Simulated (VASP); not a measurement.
The cell holds one Li (bcc) (211) slab, with vacuum along c, ions free to move until forces fall under 0.03 eV/Å, no reconstruction beyond this cell, dipole correction on.

Here is the system:

```
Li
1.0
    2.96969     0.00000     0.00000
    0.00000     4.84948     0.00000
    0.00000     0.00000    28.73751
Li
10
Direct
  0.47599   0.75000   0.28228
  0.86158   0.25000   0.32981
  0.16545   0.75000   0.37560
  0.49877   0.25000   0.42734
  0.83712   0.75000   0.47450
  0.16288   0.25000   0.52550
  0.50123   0.75000   0.57266
  0.83455   0.25000   0.62440
  0.13842   0.75000   0.67019
  0.52401   0.25000   0.71772
```

These are PBE GGA, VASP's PBE PAW potentials (set 64) (plane waves; VASP) values and carry that method's errors. Run with 450 eV cut-off, 9×6×1 Γ-centred mesh, first-order Methfessel-Paxton smearing of 0.10 eV, potentials Li_sv.

Slab and bulk use different k-meshes, so the surface energy is good to a few per cent at best.

Task: Predict its surface energy, work function, band gap (on the k-mesh).

Result: 
```yaml
surface_energy: 0.53 J/m²
work_function: 2.93 eV
band gap (on the k-mesh): none (metal, semimetal or under 0.01 eV)
```

The cell is a thin slab with vacuum, built from Li (bcc): (211) face.
